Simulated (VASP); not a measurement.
All values below come from PBE GGA + U (Dudarev), VASP's PBE PAW potentials (set 64) (plane waves; VASP).

Input for VASP

**KPOINTS**
```
Automatic mesh
0
Gamma
13 13 13
0 0 0
```

**INCAR**
```
MAGMOM  =  3.8 -3.8 2*0.0
LDAUJ  =  0 0
LDAUL  =  2 -1
LEFG  =  .TRUE.
LASPH  =  .TRUE.
LDAUTYPE  =  2   # Dudarev
LDAUU  =  5.3 0
ALGO  =  Normal   # blocked Davidson
NELM  =  100
ISPIN  =  2   # spin-polarised
PREC  =  Accurate
EDIFF  =  1E-7   # SCF stop (eV)
NEDOS  =  601   # DOS grid
ISMEAR  =  -5
LMAXMIX  =  4
ENCUT  =  520   # plane-wave cut-off (eV)
LCHARG  =  .TRUE.
ISIF  =  2
LREAL  =  .FALSE.
LDAUPRINT  =  1
LWAVE  =  .FALSE.
GGA  =  PE
LORBIT  =  11
LDAU  =  .TRUE.
SYSTEM  =  FeO
```

POSCAR:
```
FeO
1
    4.4017488173     2.2737876504     2.2737876504
    2.2737876504     4.4017488173     2.2737876504
    2.2737876504     2.2737876504     4.4017488173
Fe O
2 2
Direct
  0.0000000000   0.0000000000   0.0000000000
  0.5000000000   0.5000000000   0.5000000000
  0.2500000000   0.2500000000   0.2500000000
  0.7500000000   0.7500000000   0.7500000000
```

POTCAR, in this order: Fe O (PBE.64 set). Program: vasp_std.

The resulting files:

### OSZICAR
```
       N       E                     dE             d eps       ncg     rms          rms(c)
DAV:   1     0.263145347769E+03    0.26315E+03   -0.14083E+04 16752   0.189E+03
DAV:   2     0.157178710343E+02   -0.24743E+03   -0.24030E+03 16702   0.399E+02
DAV:   3    -0.278279322892E+02   -0.43546E+02   -0.42234E+02 24552   0.179E+02
DAV:   4    -0.296220793121E+02   -0.17941E+01   -0.17751E+01 22320   0.392E+01
DAV:   5    -0.296679002252E+02   -0.45821E-01   -0.45098E-01 23854   0.526E+00    0.243E+01
DAV:   6    -0.246045581245E+02    0.50633E+01   -0.74398E+01 29464   0.132E+02    0.313E+01
DAV:   7    -0.247565123796E+02   -0.15195E+00   -0.60924E+00 21700   0.467E+01    0.161E+01
DAV:   8    -0.248352474317E+02   -0.78735E-01   -0.23256E+00 27932   0.191E+01    0.104E+01
DAV:   9    -0.249281133639E+02   -0.92866E-01   -0.53866E-01 27378   0.864E+00    0.123E+00
DAV:  10    -0.249699636276E+02   -0.41850E-01   -0.10862E-01 28026   0.732E+00    0.468E-01
DAV:  11    -0.249810981386E+02   -0.11135E-01   -0.21135E-02 26286   0.202E+00    0.326E-01
DAV:  12    -0.249858473354E+02   -0.47492E-02   -0.46584E-03 26354   0.140E+00    0.208E-01
DAV:  13    -0.249892885370E+02   -0.34412E-02   -0.74644E-03 26406   0.998E-01    0.105E-01
DAV:  14    -0.249897834181E+02   -0.49488E-03   -0.20893E-03 25118   0.475E-01    0.588E-02
DAV:  15    -0.249898314190E+02   -0.48001E-04   -0.10286E-04 21808   0.111E-01    0.312E-02
DAV:  16    -0.249898696529E+02   -0.38234E-04   -0.79307E-05 26148   0.927E-02    0.106E-02
DAV:  17    -0.249898713945E+02   -0.17416E-05   -0.55210E-06 21734   0.289E-02    0.460E-03
DAV:  18    -0.249898721959E+02   -0.80140E-06   -0.50618E-06 26592   0.340E-02    0.325E-03
DAV:  19    -0.249898724887E+02   -0.29283E-06   -0.47709E-07 19022   0.703E-03    0.197E-03
DAV:  20    -0.249898724967E+02   -0.79435E-08   -0.50513E-07 20260   0.771E-03
   1 F= -.24989872E+02 E0= -.24989872E+02  d E =0.000000E+00  mag=     0.0000
```

**OUTCAR**
```
------------------------ aborting loop because EDIFF is reached ----------------------------------------
  FORCE on cell =-STRESS in cart. coord.  units (eV):
  Direction    XX          YY          ZZ          XY          YZ          ZX
  --------------------------------------------------------------------------------------
  Total        0.0181338      0.0181338      0.0181338     -0.0669196     -0.0669196     -0.0669196
  in kB        0.7169401      0.7169401      0.7169401     -2.6457350     -2.6457350     -2.6457350
  external PRESSURE =       0.7169401 kB  Pullay stress =       0.0000000 kB
  volume of cell :       40.52
      direct lattice vectors                 reciprocal lattice vectors
     4.401748817  2.273787650  2.273787650     0.350535686 -0.119397702 -0.119397702
     2.273787650  4.401748817  2.273787650    -0.119397702  0.350535686 -0.119397702
     2.273787650  2.273787650  4.401748817    -0.119397702 -0.119397702  0.350535686
 POSITION                                       TOTAL-FORCE (eV/Angst)
 -----------------------------------------------------------------------------------
      0.00000      0.00000      0.00000         0.000000      0.000000      0.000000
      4.47466      4.47466      4.47466         0.000000      0.000000     -0.000000
      2.23733      2.23733      2.23733        -0.000000     -0.000000      0.000000
      6.71199      6.71199      6.71199         0.000000      0.000000      0.000000
 -----------------------------------------------------------------------------------
    total drift:                                0.000000     -0.000000     -0.000000
  FREE ENERGIE OF THE ION-ELECTRON SYSTEM (eV)
  ---------------------------------------------------
  free  energy   TOTEN  =       -24.9898724967 eV

  energy  without entropy=      -24.9898724967  energy(sigma->0) =      -24.98987250

 total charge

# of ion       s       p       d       tot
------------------------------------------
    1        0.289   0.356   6.112   6.757
    2        0.289   0.356   6.112   6.757
    3        1.554   3.456   0.000   5.010
    4        1.554   3.456   0.000   5.010
--------------------------------------------------
tot          3.685   7.625  12.224  23.534

 magnetization (x)

# of ion       s       p       d       tot
------------------------------------------
    1        0.011   0.008   3.763   3.783
    2       -0.011  -0.008  -3.763  -3.783
    3        0.000   0.000   0.000   0.000
    4        0.000   0.000   0.000   0.000
--------------------------------------------------
tot          0.000   0.000   0.000   0.000
```
(Selected blocks of OUTCAR.)

For a metal the tetrahedron method with Blöchl corrections gives inexact stress and forces.

The compound is FeO in the rock salt, AFM-II order structure. It was relaxed first. A gapless solution with U can be a metastable orbital state.
